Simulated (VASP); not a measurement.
Computed with PBE GGA, VASP's PBE PAW potentials (set 64) (plane waves; VASP).

Input for VASP

### INCAR
```
! general
SYSTEM =FeAl(110) slab
PREC   =Normal
ENCUT  =400
LREAL  =F
LASPH  =T

! electronic loop
EDIFF  =1E-6
NELM   =100
NELMIN =4
ALGO   =Normal
LMAXMIX=4

! smearing
ISMEAR =1
SIGMA  =0.1

! functional
GGA    =PE

! output
LWAVE  =F
LCHARG =F
LORBIT =11
LVHAR  =T

! other
LDIPOL =T
IDIPOL =3
DIPOL  =0.5 0.5 0.5
```

**POSCAR**
```
FeAl(110) slab
49.8581210
  0.0575362527   0.0000000000   0.0000000000
  0.0000000000   0.0813685397   0.0000000000
  0.0000000000   0.0000000000   0.5000000012
Al Fe
5 5
Cartesian
  0.0287681264   0.0813685397   0.1677071420
  0.0287681264   0.0406842699   0.2098235854
  0.0287681264   0.0000000000   0.2500000006
  0.0287681264   0.0406842699   0.2901764158
  0.0287681264   0.0813685397   0.3322928592
  0.0000000000   0.0406842699   0.1696633665
  0.0000000000   0.0000000000   0.2091595363
  0.0000000000   0.0406842699   0.2500000006
  0.0000000000   0.0000000000   0.2908404649
  0.0000000000   0.0406842699   0.3303366347
```

File KPOINTS:
```
kpoints
0
Gamma
10 7 1
0 0 0
```

POTCAR, in this order: Al Fe (PBE.64 set). Program: vasp_std. Read from the step before: WAVECAR.

Output

**OSZICAR**
```
       N       E                     dE             d eps       ncg     rms          rms(c)
DAV:   1    -0.596575542125E+02   -0.59658E+02   -0.46509E-02  2950   0.200E+00    0.177E+00
DAV:   2    -0.619233694530E+02   -0.22658E+01   -0.11688E+01  2912   0.355E+01    0.213E+01
DAV:   3    -0.596264812234E+02    0.22969E+01   -0.65945E+00  2942   0.316E+01    0.150E+00
DAV:   4    -0.596534179837E+02   -0.26937E-01   -0.24488E-01  2415   0.460E+00    0.145E+00
DAV:   5    -0.596485697746E+02    0.48482E-02   -0.55659E-02  2552   0.269E+00    0.417E-01
DAV:   6    -0.596475119480E+02    0.10578E-02   -0.79864E-03  2504   0.919E-01    0.265E-01
DAV:   7    -0.596473407397E+02    0.17121E-03   -0.11127E-03  2350   0.359E-01    0.574E-02
DAV:   8    -0.596473316225E+02    0.91172E-05   -0.13700E-04  2495   0.942E-02    0.366E-02
DAV:   9    -0.596473272306E+02    0.43919E-05   -0.12627E-05  1935   0.445E-02    0.192E-02
DAV:  10    -0.596473300625E+02   -0.28319E-05   -0.46082E-06  1467   0.197E-02    0.261E-02
DAV:  11    -0.596473282268E+02    0.18357E-05   -0.91632E-06  1406   0.319E-02    0.432E-03
DAV:  12    -0.596473287670E+02   -0.54022E-06   -0.16774E-06  1005   0.119E-02
   1 F= -.59647329E+02 E0= -.59646289E+02  d E =-.311900E-02
```

OUTCAR:
```
------------------------ aborting loop because EDIFF is reached ----------------------------------------
  FORCE on cell =-STRESS in cart. coord.  units (eV):
  Direction    XX          YY          ZZ          XY          YZ          ZX
  --------------------------------------------------------------------------------------
  Total       -4.6406618     -3.4119377     -0.1571336     -0.0000000      0.0000000      0.0000000
  in kB      -25.6279979    -18.8423842     -0.8677684     -0.0000000      0.0000000      0.0000000
  external PRESSURE =     -15.1127168 kB  Pullay stress =       0.0000000 kB
  volume of cell :      290.12
      direct lattice vectors                 reciprocal lattice vectors
     2.868649450  0.000000000  0.000000000     0.348596096  0.000000000  0.000000000
     0.000000000  4.056882499  0.000000000     0.000000000  0.246494692  0.000000000
     0.000000000  0.000000000 24.929060562     0.000000000  0.000000000  0.040113826
 POSITION                                       TOTAL-FORCE (eV/Angst)
 -----------------------------------------------------------------------------------
      1.43432      0.00000      8.36156         0.000000      0.000000     -0.015601
      1.43432      2.02844     10.46141         0.000000      0.000000     -0.021591
      1.43432      0.00000     12.46453         0.000000      0.000000      0.000000
      1.43432      2.02844     14.46765         0.000000      0.000000      0.021591
      1.43432      0.00000     16.56750         0.000000      0.000000      0.015601
      0.00000      2.02844      8.45910        -0.000000      0.000000      0.024325
      0.00000      0.00000     10.42830         0.000000      0.000000     -0.012821
      0.00000      2.02844     12.46453         0.000000      0.000000      0.000000
      0.00000      0.00000     14.50076        -0.000000      0.000000      0.012821
      0.00000      2.02844     16.46996         0.000000      0.000000     -0.024325
 -----------------------------------------------------------------------------------
    total drift:                               -0.000000     -0.000000      0.000000
  FREE ENERGIE OF THE ION-ELECTRON SYSTEM (eV)
  ---------------------------------------------------
  free  energy   TOTEN  =       -59.6473287670 eV

  energy  without entropy=      -59.6442097686  energy(sigma->0) =      -59.64628910

 total charge

# of ion       s       p       d       tot
------------------------------------------
    1        0.429   0.389   0.000   0.819
    2        0.404   0.441   0.000   0.845
    3        0.399   0.437   0.000   0.835
    4        0.404   0.441   0.000   0.845
    5        0.429   0.389   0.000   0.819
    6        0.414   0.397   6.429   7.240
    7        0.431   0.494   6.484   7.409
    8        0.435   0.516   6.499   7.449
    9        0.431   0.494   6.484   7.409
   10        0.414   0.397   6.429   7.240
--------------------------------------------------
tot          4.189   4.395  32.325  40.909
```
(Selected blocks of OUTCAR.)

The cell is a thin slab with vacuum, built from FeAl (CsCl type): (110) face. The run is not spin-polarised, so no magnetic state was tried.
